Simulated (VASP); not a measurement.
A 63-atom supercell of NaCl (rock salt) holds Na vacancy in charge state +0. It is relaxed twice, with the total moment held at 1 and at 3 μB. Level of theory: PBE GGA, VASP's PBE PAW potentials (set 64) (plane waves; VASP 6.6.1). Numerical set-up: PREC = Normal, LREAL = Auto, ISYM = 0, EDIFF = 1E-5, 400 eV cut-off, 1×1×1 Γ-centred mesh, Gaussian smearing of 0.050 eV, potentials Na_pv Cl.

The supercell is sampled at Γ alone, which is coarse: total energies, pressure and levels can be off, energies of defects by several tenths of an eV.

Task: Which spin state lies lower, and by how much?

Result: The state with 1 μB lies lower, by 5.02 eV.

The cell is a supercell with a defect, built from NaCl (rock salt).
